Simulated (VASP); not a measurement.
An input for Quantum ESPRESSO's pw.x (written as the equivalent of a VASP run, and not itself run):

```
&CONTROL
  calculation = 'vc-relax'
  pseudo_dir = './pseudo'
  outdir = './out'
  tprnfor = .true.
  tstress = .true.
  nstep = 50
  forc_conv_thr = 0.00039
/
&SYSTEM
  ibrav = 0
  nat = 5
  ntyp = 3
  ecutwfc = 84
  occupations = 'smearing'
  smearing = 'fermi-dirac'
  degauss = 0.003675
  input_dft = 'pbe'
/
&ELECTRONS
  conv_thr = 7.3e-08
  electron_maxstep = 100
/
&IONS
/
&CELL
/
ATOMIC_SPECIES
  Ti 47.867 Ti.upf
  Pb 207.200 Pb.upf
  O 15.999 O.upf
CELL_PARAMETERS angstrom
     3.9000000    0.0000000    0.0000000
     0.0000000    3.9000000    0.0000000
     0.0000000    0.0000000    4.1500000
ATOMIC_POSITIONS crystal
  Ti   0.5000000  0.5000000  0.5380000
  Pb   0.0000000  0.0000000  0.0000000
  O    0.5000000  0.5000000  0.1120000
  O    0.0000000  0.5000000  0.6120000
  O    0.5000000  0.0000000  0.6120000
K_POINTS automatic
  5 5 4 0 0 0
```

Question: Write the VASP files for the same calculation (PBE).

Answer: Several could match; the one computed here: 
### POSCAR
```
PbTiO3
1.0
  3.9000000000   0.0000000000   0.0000000000
  0.0000000000   3.9000000000   0.0000000000
  0.0000000000   0.0000000000   4.1500000000
Ti Pb O
1 1 3
Direct
  0.5000000000   0.5000000000   0.5380000000
  0.0000000000   0.0000000000   0.0000000000
  0.5000000000   0.5000000000   0.1120000000
  0.0000000000   0.5000000000   0.6120000000
  0.5000000000   0.0000000000   0.6120000000
```

### KPOINTS
```
kpoints
0
gamma
 5 5 4
```

### INCAR
```
SYSTEM = PbTiO3
PREC = Accurate
ENCUT = 400
EDIFF = 1E-6
NELM = 100
ALGO = Normal
LREAL = .FALSE.
LASPH = .TRUE.
ISMEAR = -1
SIGMA = 0.05
GGA = PE
LMAXMIX = 4
LWAVE = .FALSE.
LCHARG = .FALSE.
ISIF = 3
IBRION = 2
NSW = 50
EDIFFG = -0.01
```

POTCAR, in this order: Ti_sv Pb_d O (PBE.64 set). Program: vasp_std.

Limits of the translation: the potentials are each code's own (VASP's PAW set, PseudoDojo norm-conserving files in pw.x), so ENCUT and ecutwfc are chosen apart and not converted; conv_thr bounds pw.x's estimated SCF error, while EDIFF bounds the energy change between steps; forc_conv_thr acts on force components and is met together with etot_conv_thr.

The structure is a typed PbTiO3 crystal (P4mm). This run relaxes it. Symmetry was kept, so distortions that lower it aren't found. The run is one of a series of settings (EDIFFG = -0.01, IBRION = 2, ISIF = 3, NSW = 50 against the base run), some of them coarse on purpose.
